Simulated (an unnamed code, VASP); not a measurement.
# As2Se3 in two plane-wave programs

Wanted: the spread between two codes on one cell, functional and k mesh. Of the first pair: The structure shown is frame 88 of the unnamed code's trajectory.

Calculated with the unnamed code; plane waves, with VASP 6.6.1 beside it; PBE.

### 1. Set-up

The cell holds 35 atoms: 14 As and 21 Se. Its edges and angles: a = 9.924 Å, b = 9.924 Å, c = 9.924 Å, α = 90.0°, β = 90.0°, γ = 90.0°. Kind glass; density_g_cm3 4.6; melt_temperature_k 1600; route random start, relaxed, short melt, two cooling runs, relaxed.

### 2. The unnamed code: dynamics, PBE

The unnamed code runs on its PAW soft_1 files.

One frame of this run of dynamics is then solved in both programs, so the motion causes no difference.

input.yaml

```yaml
crystal:
  lattice:
    - [9.9238207262, 0.0, 0.0]
    - [0.0, 9.9238207262, 0.0]
    - [0.0, 0.0, 9.9238207262]
  atoms:
    - { symbol: As, position: [0.5136882839, 1.1092417871, 0.6429993338] }
    - { symbol: As, position: [0.2969867662, 0.4066439898, 0.9113089581] }
    - { symbol: As, position: [-0.1702432038, 0.9673796824, 0.7860045189] }
    - { symbol: As, position: [0.553150392, 0.439325176, 0.3723715866] }
    - { symbol: As, position: [0.1645577335, 0.5127284957, 0.6049496635] }
    - { symbol: As, position: [0.4750774041, 0.9827888616, 0.100400211] }
    - { symbol: As, position: [0.0652164309, 0.6810127232, -0.0013532377] }
    - { symbol: As, position: [0.835405195, 0.6948277496, 0.6032399885] }
    - { symbol: As, position: [0.5770205492, 0.3807207285, 0.0944360317] }
    - { symbol: As, position: [0.0861175581, 0.0281715466, 0.9036399418] }
    - { symbol: As, position: [0.7511122073, 0.2368269014, 0.6127712973] }
    - { symbol: As, position: [0.3699115493, 0.5951634196, 0.7264564956] }
    - { symbol: As, position: [0.3453658873, 0.2688859795, 0.3029643206] }
    - { symbol: As, position: [0.7556752929, 0.6766753684, 0.2831057634] }
    - { symbol: Se, position: [0.7022772612, 0.6624282155, 1.044483554] }
    - { symbol: Se, position: [-0.0094724248, 1.1864205514, 0.5687821724] }
    - { symbol: Se, position: [0.5199299154, 0.4517843228, 0.638458167] }
    - { symbol: Se, position: [-0.1983796522, 0.4341552261, 0.0590082385] }
    - { symbol: Se, position: [0.2902704651, 0.5430429701, 1.0956117168] }
    - { symbol: Se, position: [0.4978468086, 0.674168749, 0.3593549131] }
    - { symbol: Se, position: [0.5433047833, 0.9805609897, 0.4298379335] }
    - { symbol: Se, position: [0.253925022, 0.8489312336, -0.1279223172] }
    - { symbol: Se, position: [0.5593127077, 0.9113306065, 0.7688744488] }
    - { symbol: Se, position: [0.0577283509, 0.4060124064, 0.8117896683] }
    - { symbol: Se, position: [-0.0583744476, 0.2072515517, 0.3331227539] }
    - { symbol: Se, position: [0.2765382053, 0.1014006819, 0.4878501073] }
    - { symbol: Se, position: [0.0724662519, 0.7400418165, 0.6335189213] }
    - { symbol: Se, position: [0.7715591496, 0.8998279699, 0.3902791486] }
    - { symbol: Se, position: [0.6507152239, 0.1568084341, 0.131088018] }
    - { symbol: Se, position: [-0.1127244115, -0.1065699026, 1.0330563354] }
    - { symbol: Se, position: [0.7615524229, 0.1846265613, 0.8389490468] }
    - { symbol: Se, position: [1.1048556273, 0.3686239902, 0.2854984391] }
    - { symbol: Se, position: [0.0598706951, 0.7436032351, 0.2499726455] }
    - { symbol: Se, position: [0.8310537041, 0.507189175, 0.4590944042] }
    - { symbol: Se, position: [0.286857208, 0.1320463595, 0.1042592462] }
kpoints:
  mp_grid: { grid: [1, 1, 1] }
scf:
  occupations: { method: fermi_dirac, width: 0.1 }
  n_extra_bands: 23
hamiltonian:
  xc: pbe
  pseudopotentials: { kind: paw, paw: { folder: soft_1 } }
output:
  forces: true
basis:
  ecutwfc: 320
md:
  timestep: 2.5
  n_steps: 264
  ensemble: nvt_langevin
  temperature: 300
  seed: 1
```

The run is started by

```
$ dft run input.yaml --threads 8 --pin off --max-ram 23552MiB --backend cpu --events-out ev --progress --plain --runs-dir out
```

Numbers of over 12 decimals in the logs are rounded to 6 here.

The log of the run:

```text
Warning: md: disabling space-group detection — thermal motion breaks the input geometry's symmetry, so no spatial operation reduces the k-mesh or symmetrises the density; time reversal is kept, so that k and −k are solved as one point where they differ and the mesh holds both, and exact exchange and, on two spinor components, a DFT+U term hold to it where the run has them: on two components no moment then forms, and  [...]
Warning: basis.ecutwfc = 320 eV is below the records' recommended 420 eV, and the density's cutoff is lower with it unless basis.ecutrho_ratio is high enough to keep the records' density cutoff: compare with a run at a higher cutoff
scf.n_extra_bands = 23 over 273 filled bands (N_el = 546.0): the run solves 296 bands
Engine: dft, aarch64-unknown-linux-gnu
Pseudopotentials: kind: paw
Pseudopotential: As, paw, valence charge 15, recommended cutoff 420 eV (normal), soft_1/As.paw
Pseudopotential: Se, paw, valence charge 16, recommended cutoff 420 eV (normal), soft_1/Se.paw
Functional definition: PBE
  parameter kappa = 0.804
  parameter beta = 0.066725
  exchange = pbe_x(kappa = kappa, mu = beta*pi^2/3)
  correlation = pbe_c(beta = beta)
Crystal: 35 atoms, lattice volume = 977.320 Å³
Basis set: ecut = 320 eV, 12797 PW (Γ), exchange–correlation on 120×120×120 points (8 copies of the dense FFT grid, shifted against one another)
Bands: 296, of which v1, the nominal top of the filled ones, is band 273 counted from 1 (272 counted from 0)
Symmetry: 1 space group operations
k-points: 1
Non-local potential: As, projectors of the file, l = 0: 2, l = 1: 2, l = 2: 3, l = 3: 1
Non-local potential: Se, projectors of the file, l = 0: 2, l = 1: 2, l = 2: 3, l = 3: 1
PAW form: soft (Blöchl's): semilocal exchange-correlation on the pseudo side does not see the compensation charge
PAW one-centre angular grid: As, 590 points (default); XC on 64 Gauss nodes
PAW one-centre angular grid: Se, 590 points (default); XC on 64 Gauss nodes
Initial density: superposition of atomic densities (chi_scale 0.1, normalization cell, long waves kept (reshape's long-wave potential 0.36 eV rms))
Initial wavefunctions: pseudopotential atomic-orbital guess
Functional: x = pbe(κ = 0.804, μ = 0.219515), c = pbe(β = 0.066725)
SCF iter   1: F=—  HF=-182838.231618 eV  |F-HF|=—  |Δ(HF+E_count)|=         —  Δρ=3.35e-2  dr2=4.66e1  ethr=3.10e-3  ⟨swp⟩=5.0  Hψ=1044  notcnv=0
preconditioner: auto → LDOS  [metal: Δε(μ)=0.206 eV  Ē_g=7.694 eV  σ=0.100 eV  W_gap=0.46  n_scr=250 (ndim 8)  ℏωp=16.6 eV  f_vac=0.123  D(μ)=12.04/eV (n_scr^D=56)  β→1.0]
SCF iter   2: F=—  HF=-182838.011632 eV  |F-HF|=—  |Δ(HF+E_count)|=   2.20e-1  Δρ=3.18e-2  dr2=4.84e1  ethr=3.10e-3  ⟨swp⟩=4.0  Hψ=524  notcnv=0
SCF iter   3: F=—  HF=-182831.145378 eV  |F-HF|=—  |Δ(HF+E_count)|=    6.87e0  Δρ=6.08e-3  dr2=1.00e0  ethr=3.10e-3  ⟨swp⟩=3.0  Hψ=781  notcnv=0
SCF iter   4: F=—  HF=-182830.993094 eV  |F-HF|=—  |Δ(HF+E_count)|=   1.52e-1  Δρ=2.46e-3  dr2=1.55e-1  ethr=1.84e-4  ⟨swp⟩=2.0  Hψ=447  notcnv=0
SCF iter   5: F=—  HF=-182830.976652 eV  |F-HF|=—  |Δ(HF+E_count)|=   1.64e-2  Δρ=8.32e-4  dr2=1.80e-2  ethr=2.85e-5  ⟨swp⟩=2.0  Hψ=394  notcnv=0
SCF iter   6: F=—  HF=-182830.973999 eV  |F-HF|=—  |Δ(HF+E_count)|=   2.65e-3  Δρ=2.55e-4  dr2=1.27e-3  ethr=3.30e-6  ⟨swp⟩=2.0  Hψ=383  notcnv=0
SCF iter   7: F=—  HF=-182830.974042 eV  |F-HF|=—  |Δ(HF+E_count)|=   4.28e-5  Δρ=9.66e-5  dr2=1.71e-4  ethr=2.33e-7  ⟨swp⟩=2.0  Hψ=469  notcnv=0
SCF iter   8: F=—  HF=-182830.974067 eV  |F-HF|=—  |Δ(HF+E_count)|=   2.45e-5  Δρ=3.37e-5  dr2=2.69e-5  ethr=3.14e-8  ⟨swp⟩=2.0  Hψ=470  notcnv=0
SCF iter   9: F=—  HF=-182830.974018 eV  |F-HF|=—  |Δ(HF+E_count)|=   4.84e-5  Δρ=1.21e-5  dr2=2.42e-6  ethr=4.93e-9  ⟨swp⟩=2.0  Hψ=378  notcnv=0
SCF iter  10: F=—  HF=-182830.974019 eV  |F-HF|=—  |Δ(HF+E_count)|=   4.31e-7  Δρ=5.14e-6  dr2=4.47e-7  ethr=4.43e-10  ⟨swp⟩=2.0  Hψ=375  notcnv=0
SCF iter  11: F=—  HF=-182830.974019 eV  |F-HF|=—  |Δ(HF+E_count)|=   7.09e-8  Δρ=1.82e-6  dr2=6.26e-8  ethr=8.19e-11  ⟨swp⟩=2.0  Hψ=374  notcnv=0
SCF iter  12: F=-182830.974019 eV  HF=-182830.974019 eV  |F-HF|=8.06e-9  |Δ(HF+E_count)|=  5.24e-10  Δρ=7.33e-7  dr2=1.18e-8  ethr=6.41e-12  ⟨swp⟩=5.0  Hψ=1107  notcnv=0
SCF 1 converged in 12 iterations: F = -182830.974019 eV  dr2 = 1.18e-8
  greatest PAW one-centre occupation: 1.000 electrons in one spin orbital (limit 2), on the Se atom at site 20 (counted from 0), in its partial waves of l = 2
[...]
SCF iter   4: F=—  HF=-182833.538162 eV  |F-HF|=—  |Δ(HF+E_count)|=   1.01e-6  Δρ=3.91e-6  dr2=3.90e-7  ethr=1.14e-9  ⟨swp⟩=2.0  Hψ=370  notcnv=0
SCF iter   5: F=—  HF=-182833.538162 eV  |F-HF|=—  |Δ(HF+E_count)|=   6.07e-8  Δρ=1.36e-6  dr2=3.61e-8  ethr=7.15e-11  ⟨swp⟩=2.0  Hψ=434  notcnv=0
SCF iter   6: F=-182833.538162 eV  HF=-182833.538162 eV  |F-HF|=2.91e-9  |Δ(HF+E_count)|=  1.75e-10  Δρ=5.95e-7  dr2=5.24e-9  ethr=6.41e-12  ⟨swp⟩=4.0  Hψ=984  notcnv=0
SCF 85 converged in 6 iterations: F = -182833.538162 eV  dr2 = 5.24e-9
md step    84: t =   210.00 fs  T =   322.1 K  F+E_penalty+E_count = -182833.53816175 eV  E_kin = 1.457184 eV  (6 SCF iters)
[... from here on, the SCF cycles and remarks between the steps are left out ...]
md step    85: t =   212.50 fs  T =   328.2 K  F+E_penalty+E_count = -182833.53968329 eV  E_kin = 1.484725 eV  (5 SCF iters)
md step    86: t =   215.00 fs  T =   310.3 K  F+E_penalty+E_count = -182833.54685465 eV  E_kin = 1.403730 eV  (6 SCF iters)
md step    87: t =   217.50 fs  T =   330.2 K  F+E_penalty+E_count = -182833.56374874 eV  E_kin = 1.493888 eV  (6 SCF iters)
md step    88: t =   220.00 fs  T =   323.5 K  F+E_penalty+E_count = -182833.58295903 eV  E_kin = 1.463549 eV  (6 SCF iters)
md step    89: t =   222.50 fs  T =   301.5 K  F+E_penalty+E_count = -182833.60156022 eV  E_kin = 1.364063 eV  (6 SCF iters)
md step    90: t =   225.00 fs  T =   297.4 K  F+E_penalty+E_count = -182833.62442228 eV  E_kin = 1.345296 eV  (9 SCF iters)
md step    91: t =   227.50 fs  T =   316.5 K  F+E_penalty+E_count = -182833.65262518 eV  E_kin = 1.432022 eV  (6 SCF iters)
SCF iter   1: F=—  HF=-182833.684392 eV  |F-HF|=—  |Δ(HF+E_count
```

The job ended after 10 min (8 threads of Arm Neoverse V1, shared host; peak memory 1.1 GiB).

The column dr2 measures how far the density is from self-consistency, as an energy; F and HF (Harris–Foulkes) agree once it is small.

### 3. VASP: single point, PBE, pair 1

The same cell, functional, mesh and smearing now go to VASP, with its own data sets.

Lines of VASP's logs that name or quote its potential files are left out.

INCAR

```
SYSTEM = As2Se3
PREC = Accurate
ENCUT = 400
EDIFF = 1E-06
NELM = 120
ISMEAR = -1
SIGMA = 0.1
LREAL = Auto
ALGO = Normal
GGA = PE
NBANDS = 124
LORBIT = 11
LWAVE = .FALSE.
LCHARG = .FALSE.
ISIF = 2
LASPH = .TRUE.
GGA_COMPAT = .FALSE.
EFERMI = MIDGAP
```

POSCAR

```
As2Se3
1.0
    9.9238207262      0.0000000000      0.0000000000
    0.0000000000      9.9238207262      0.0000000000
    0.0000000000      0.0000000000      9.9238207262
As Se
14 21
Direct
    0.5350817136      0.0828372757      0.6342017025
    0.3070998645      0.4010365674      0.9110864907
    0.8452116335      0.9820956332      0.7875884919
    0.5712073159      0.4337469528      0.4156537199
    0.1214113025      0.4865753960      0.6245972364
    0.4851006616      0.9741219906      0.1105497600
    0.0762518813      0.6894232765      0.0344727106
    0.7876168076      0.6983657999      0.5800641869
    0.5627517016      0.3663191930      0.1052836431
    0.0785740716      0.0361168354      0.8831427171
    0.7646506531      0.2444637068      0.5978437301
    0.3478651112      0.5894226792      0.7362750902
    0.3263082929      0.2621759373      0.3058656624
    0.7748413854      0.6983813182      0.2637876149
    0.7143837233      0.6717692897      0.0168671199
    0.9790086897      0.1636976643      0.5692390215
    0.5457855547      0.4483315572      0.6895934730
    0.7914043334      0.4459204899      0.0375370546
    0.2936704602      0.5624422442      0.0972714341
    0.4771501955      0.6373469629      0.3485011565
    0.4923102840      0.9615388330      0.4122791123
    0.2541580576      0.8401918203      0.9326410645
    0.5467324682      0.9085109706      0.7939366518
    0.0638450671      0.3741601247      0.8250421109
    0.9650558984      0.2002177442      0.3223517522
    0.2726016596      0.1001044887      0.4748270984
    0.0303338813      0.7309319868      0.6379011849
    0.7461024543      0.9233907235      0.3924037029
    0.6670833928      0.1420230211      0.1358775050
    0.9064764443      0.9404211325      0.0144180631
    0.7422370076      0.2129264583      0.8353588027
    0.1198293789      0.3709672012      0.2761071643
    0.0326137492      0.7209458128      0.2652711161
    0.8342055170      0.4927178891      0.4655861011
    0.2817007761      0.0986059731      0.1226469153
```

KPOINTS

```
Automatic mesh
0
Gamma
1 1 1
0 0 0
```

The projector-augmented-wave data sets are As and Se (PBE family, release 64).

The run is started by

```
$ mpirun -np 4 vasp_gam
```

The log of the run:

```text
[banner, memory and clock lines left out]
running    4 mpi-ranks, on    1 nodes
[...]
LDA part: xc-table for (Slater+PW92), standard interpolation
 POSCAR, INCAR and KPOINTS ok, starting setup
[...]
entering main loop
       N       E                     dE             d eps       ncg     rms          rms(c)
DAV:   1     0.142592496857E+04    0.14259E+04   -0.75718E+04   248   0.114E+03
DAV:   2     0.390172833437E+02   -0.13869E+04   -0.13242E+04   328   0.224E+02
DAV:   3    -0.129790923859E+03   -0.16881E+03   -0.16532E+03   280   0.831E+01
DAV:   4    -0.137782879659E+03   -0.79920E+01   -0.78824E+01   344   0.172E+01
[...]
DAV:  14    -0.136197031656E+03   -0.92579E-05   -0.10521E-05   304   0.765E-03    0.504E-03
DAV:  15    -0.136197033547E+03   -0.18906E-05   -0.16839E-06   192   0.324E-03    0.248E-03
DAV:  16    -0.136197034305E+03   -0.75826E-06   -0.97846E-07   192   0.233E-03
   1 F= -.13619703E+03 E0= -.13608662E+03  d E =-.220838E+00
```

From OUTCAR (step 3):

```text
  Total        6.1933721      6.0032716      4.2970991      1.2316744     -0.4307531     -1.7374039
  in kB       10.1531552      9.8415123      7.0444846      2.0191555     -0.7061586     -2.8482273
  external PRESSURE =       9.0130507 kB  Pullay stress =       0.0000000 kB

 POSITION                                       TOTAL-FORCE (eV/Angst)
 -----------------------------------------------------------------------------------
      5.31005      0.82206      6.29370        -0.383144      0.325758     -0.018135
      3.04760      3.97981      9.04146        -0.076273      0.531143     -0.609402
      8.38773      9.74614      7.81589        -0.218510     -0.075804     -0.056635
      5.66856      4.30443      4.12487         0.006838      0.199782      0.176155
      1.20486      4.82869      6.19839         0.385246      0.899998     -0.464990
      4.81405      9.66701      1.09708         0.137672      0.065957      0.130124
      0.75671      6.84171      0.34210         0.399716     -0.478034     -0.859444
      7.81617      6.93046      5.75645         0.278424      0.310487      0.544539
      5.58465      3.63529      1.04482         0.720132     -0.181526      0.424889
      0.77976      0.35842      8.76415         0.908430      0.247405      0.031788
      7.58826      2.42601      5.93289        -1.174628      0.657231     -0.140907
      3.45215      5.84933      7.30666        -0.245074     -0.696394     -0.037926
      3.23823      2.60179      3.03536         1.112588     -0.281770     -0.068183
      7.68939      6.93061      2.61778        -0.025466     -0.030567      0.399150
[...]
-----------------------------------------------------------------------------------
    total drift:                                0.022069     -0.020567     -0.011204

  FREE ENERGIE OF THE ION-ELECTRON SYSTEM (eV)
  ---------------------------------------------------
  free  energy   TOTEN  =      -136.1970343053 eV

  energy  without entropy=     -135.9761962365  energy(sigma->0) =     -136.08661527

[... 3 further parts left out ...]
[key lines of the parts left out:]
E-fermi :   2.7270
```

The run ends at a pressure of 0.90 GPa, with forces up to 1.6 eV/Å.

### 4. Side by side

Known differences besides the potentials themselves: the data sets hold 546 valence electrons in the unnamed code (on its PAW soft_1 files) and 196 in VASP; the cutoff is 320 eV in the unnamed code and 400 eV in VASP (PREC = Accurate, projectors in real space); the unnamed code's log warns that its cutoff lies below the recommended one. Total energies have different zeros and are not compared.

Forces on 8 of the 35 atoms, those with the largest forces and the largest differences (eV/Å; atoms numbered as in POSCAR):

| atom | unnamed code x, y, z | VASP x, y, z |
| --- | --- | --- |
| As5 | 0.372, 0.893, -0.424 | 0.385, 0.900, -0.465 |
| As7 | 0.408, -0.467, -0.823 | 0.400, -0.478, -0.859 |
| As11 | -1.118, 0.626, -0.104 | -1.175, 0.657, -0.141 |
| As13 | 1.052, -0.309, -0.066 | 1.113, -0.282, -0.068 |
| Se16 | 1.238, -0.476, -0.788 | 1.299, -0.498, -0.783 |
| Se28 | 0.263, -0.910, -0.329 | 0.267, -0.905, -0.329 |
| Se30 | -0.032, -0.013, 0.673 | -0.065, -0.040, 0.745 |
| Se32 | -0.748, 0.788, -0.143 | -0.777, 0.825, -0.146 |

The forces differ by 24 meV/Å r.m.s., which is 5.6 % of the r.m.s. force of 0.437 eV/Å (both taken over all components).

### 5. The unnamed code: dynamics, PBE

One frame of this run of dynamics is then solved in both programs, so the motion causes no difference.

The structure compared here is frame 176 of the unnamed code's trajectory.

This is the run of step 2 again, met here at its other cell.

(Part 1 of 2 ends here.)

[Lines on the potential files, build, host, timing and source positions are cut from VASP's logs without a mark.]

[Logs are printed without paths, hosts, clocks, repeated set-up lines and the standing remarks that a program may print on its own settings, such as how far it seeks lower states.]

[Hosts, paths, dates, database ids (printed as entryN), source tags and the programs' standing remarks are cut or masked in the printed files.]

[VASP runs that did not converge can be left out without a line of their own.]
